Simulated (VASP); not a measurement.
Computed with PW91 GGA, VASP's PBE PAW potentials (set 64) (plane waves; VASP).

The input files of a VASP run:

KPOINTS:
```
k-points along high-symmetry lines
15
Line-mode
Reciprocal
  0.000000   0.000000   0.000000 ! GAMMA
  0.500000   0.000000   0.500000 ! X

  0.500000   0.000000   0.500000 ! X
  0.625000   0.250000   0.625000 ! U

  0.375000   0.375000   0.750000 ! K
  0.000000   0.000000   0.000000 ! GAMMA

  0.000000   0.000000   0.000000 ! GAMMA
  0.500000   0.500000   0.500000 ! L

  0.500000   0.500000   0.500000 ! L
  0.500000   0.250000   0.750000 ! W

  0.500000   0.250000   0.750000 ! W
  0.500000   0.000000   0.500000 ! X
```

INCAR:
```
! general
SYSTEM  = CoSi2
PREC    = Accurate
ENCUT   = 520
LREAL   = .False.
LASPH   = .True.
ICHARG  = 11

! electronic loop
EDIFF   = 1E-7
NELM    = 100
ALGO    = Normal
LMAXMIX = 4

! smearing
ISMEAR  = 0
SIGMA   = 0.05

! functional
GGA     = 91

! output
LWAVE   = .False.
LCHARG  = .False.
LORBIT  = 11
```

POSCAR:
```
CoSi2
3.7946620
  0.0000000000   0.7071068719   0.7071068719
  0.7071068719   0.0000000000   0.7071068719
  0.7071068719   0.7071068719   0.0000000000
Co Si
1 2
Cart
  0.0000000000   0.0000000000   0.0000000000
  0.3535534360   0.3535534360   0.3535534360
  1.0606603079   1.0606603079   1.0606603079
```

POTCAR, in this order: Co Si (PBE.64 set). Program: vasp_std. Read from the step before: CHGCAR.

Output

File OSZICAR:
```
       N       E                     dE             d eps       ncg     rms          rms(c)
DAV:   1     0.698554111782E+02    0.69855E+02   -0.70781E+03  2168   0.135E+03
DAV:   2    -0.149009680758E+02   -0.84756E+02   -0.79355E+02  2204   0.255E+02
DAV:   3    -0.187390343850E+02   -0.38381E+01   -0.36041E+01  2836   0.610E+01
DAV:   4    -0.188190257689E+02   -0.79991E-01   -0.78842E-01  2680   0.798E+00
DAV:   5    -0.188213734283E+02   -0.23477E-02   -0.23470E-02  2796   0.143E+00
DAV:   6    -0.188214886929E+02   -0.11526E-03   -0.11526E-03  3248   0.273E-01
DAV:   7    -0.188214900094E+02   -0.13165E-05   -0.13155E-05  2764   0.239E-02
DAV:   8    -0.188214900430E+02   -0.33582E-07   -0.32801E-07  2380   0.340E-03
   1 F= -.18821490E+02 E0= -.18820846E+02  d E =-.128814E-02
```

File OUTCAR:
```
 val. band max:       10.7689243499   @ k =   0.0536   0.0536   0.1071

 cond. band min:      10.7878152453   @ k =   0.0714   0.0000   0.0714



 k-point     1 :       0.0000    0.0000    0.0000
  band No.  band energies     occupation
      1      -3.0727      2.00000
      2       5.9310      2.00000
      3       5.9310      2.00000
      4       5.9310      2.00000
      5       8.0927      2.00000
      6       8.0927      2.00000
      7      10.6515      1.99973
      8      13.3710      0.00000
      9      13.3710      0.00000
     10      13.3722      0.00000
     11      13.4619      0.00000
     12      13.4619      0.00000

 k-point     2 :       0.0357    0.0000    0.0357
  band No.  band energies     occupation
      1      -3.0470      2.00000
      2       5.8811      2.00000
      3       5.9320      2.00000
      4       5.9320      2.00000
      5       8.0696      2.00000
      6       8.0993      2.00000
      7      10.6888      1.99025
      8      12.7710      0.00000
      9      12.7710      0.00000
     10      13.3664      0.00000
     11      13.4248      0.00000
     12      14.0988      0.00000

 k-point     3 :       0.0714    0.0000    0.0714
  band No.  band energies     occupation
      1      -2.9699      2.00000
      2       5.7407      2.00000
      3       5.9355      2.00000
      4       5.9355      2.00000
      5       7.9992      2.00000
      6       8.1189      2.00000
      7      10.7878      0.82820
      8      12.1650      0.00000
      9      12.1650      0.00000
     10      13.0646      0.00000
     11      13.5891      0.00000
     12      14.8016      0.00000

 k-point     4 :       0.1071    0.0000    0.1071
  band No.  band energies     occupation
      1      -2.8418      2.00000
      2       5.5329      2.00000
      3       5.9422      2.00000
      4       5.9422      2.00000
      5       7.8776      2.00000
      6       8.1507      2.00000
      7      10.9190      0.00009
...
```

The density is held fixed in this step, so its total energy and stress have no physical meaning.

The compound is CoSi2 in the fluorite structure. It was relaxed first. The run is not spin-polarised, so no magnetic state was tried. The electron count is odd and the run is not spin-polarised, which forces a metal.
